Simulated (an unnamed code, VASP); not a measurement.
**GaF in VASP and in the unnamed code**

INCAR

```
PREC = Accurate ; ENCUT = 600
EDIFF = 1E-7 ; ISMEAR = -1
SIGMA = 0.05 ; LREAL = F
LASPH = T ; NELM = 80
ALGO = Normal ; ISIF = 3
LWAVE = F ; LCHARG = F
GGA = RE ; IBRION = 2
NSW = 40 ; EDIFFG = -0.01
```

Contents of KPOINTS:

```
Automatic mesh
0
Gamma
  9 9 9
```

Contents of POSCAR:

```
GaF
1.0
    0.0000000000      2.5769602800      2.5769602800
    2.5769602800      0.0000000000      2.5769602800
    2.5769602800      2.5769602800      0.0000000000
Ga F
1 1
Direct
    0.2500000000      0.2500000000      0.2500000000
    0.0000000000      0.0000000000      0.0000000000
```

input.yaml

```yaml
crystal:
  lattice:
    - [0.0, 2.57696028, 2.57696028]
    - [2.57696028, 0.0, 2.57696028]
    - [2.57696028, 2.57696028, 0.0]
  atoms:
    - { symbol: Ga, position: [0.25, 0.25, 0.25] }
    - { symbol: F, position: [0.0, 0.0, 0.0] }
hamiltonian:
  xc: revpbe
  pseudopotentials: { kind: paw }
kpoints:
  mp_grid: { grid: [9, 9, 9] }
scf:
  occupations: { method: fermi_dirac, width: 0.05 }
output:
  forces: true
  stress: true
  eigenvalues: true
relax:
  f_tol: 0.01
  max_steps: 40
  cell: { stress_tol: 0.05 }
```

The cell was built by a generator and needn't be a form met in nature.

Alike in both runs: task relaxation of cell and atoms; functional revPBE; k mesh 9 × 9 × 9; occupations fermi-dirac, width 0.05 eV; no spin polarisation.

```csv
,VASP,unnamed code
version,VASP 6.6.1,unnamed code
potentials or method,"VASP PAW PBE potentials, release 64 (Ga_d, F)",unnamed-code PAW
plane-wave cutoff (eV),600,420
valence electrons in the cell,20,20
```

|  | VASP | unnamed code | unnamed code less VASP |
| --- | --- | --- | --- |
| gap on the k mesh at the Fermi level, each at its own relaxed structure (eV) | 2.64 | 2.71 | +0.068 |
| relaxed volume (Å³/atom) | 23.99 | 24.43 | +0.440 |
| relaxed cell length with the largest relative difference (Å) | 4.079 | 4.103 | +0.0248 |
| energy change over the relaxation (meV/atom) | -275 | -280 | -4.9 |

Caveats: the volume moved by over 15 %; the PAW data sets were made with another functional, which shifts forces and pressure a little (VASP); an odd mesh through Γ misses points on the zone boundary, where band edges often lie (VASP); odd divisions of the mesh miss points on the zone boundary, where band edges often lie, so the gap on the mesh can be too wide (unnamed code); the plane-wave basis is chosen anew once the cell has moved, so the energies of steps on either side of that aren't comparable (unnamed code); the PAW data sets come from PBE, with cores solved anew for the run's functional, which leaves a small shift of forces and pressure (unnamed code).

Run times:

- unnamed code: 12 s of wall time on 2 threads of an Arm Neoverse V2, started by `dft run input.yaml --threads 2 --pin off --max-ram 5632MiB --backend cpu --events-out ev --progress --plain --runs-dir out`.

Each time is that of a single run on a shared host, so it is rough. The unnamed code's time covers its whole relaxation, of 11 steps. The unnamed code was a development build. These times show the scale of the cost.
